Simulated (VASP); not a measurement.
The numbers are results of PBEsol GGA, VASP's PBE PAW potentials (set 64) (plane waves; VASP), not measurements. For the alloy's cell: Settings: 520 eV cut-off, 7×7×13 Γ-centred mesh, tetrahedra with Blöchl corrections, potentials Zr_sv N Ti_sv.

| end member | E (eV/atom) | V (Å³/atom) | gap (eV) |
|---|---|---|---|
| TiN (rock salt) | -10.3905 | 9.30 | 0.00 |
| ZrN (rock salt) | -10.7758 | 11.81 | 0.00 |

An ordered cell with a fraction 0.50 of the second end member relaxes to

```cif
data_N4Ti2Zr2
_chemical_formula_sum 'Zr2 N4 Ti2'
_space_group_name_H-M_alt 'P 1'
_space_group_IT_number 1
_cell_length_a 6.19934
_cell_length_b 6.21837
_cell_length_c 3.10736
_cell_angle_alpha 60.019
_cell_angle_beta 59.918
_cell_angle_gamma 59.944
loop_
_space_group_symop_operation_xyz
  'x, y, z'
loop_
_atom_site_label
_atom_site_type_symbol
_atom_site_fract_x
_atom_site_fract_y
_atom_site_fract_z
_atom_site_occupancy
Zr1 Zr 0.00000 0.00000 0.00000 1
Zr2 Zr 0.00000 0.50000 0.00000 1
N1 N 0.26751 0.24405 0.48844 1
N2 N 0.26751 0.74405 0.48844 1
N3 N 0.73249 0.25595 0.51156 1
N4 N 0.73249 0.75595 0.51156 1
Ti1 Ti 0.50000 0.00000 0.00000 1
Ti2 Ti 0.50000 0.50000 0.00000 1
```

Q: Estimate the mixing energy, the deviation from a linear volume and the gap.

A: Its energy is -10.5323 eV/atom, so the mixing energy is 51 meV/atom. The volume of 10.58 Å³/atom lies +0.2 % from the linear mean. The cell is without a gap at this level.
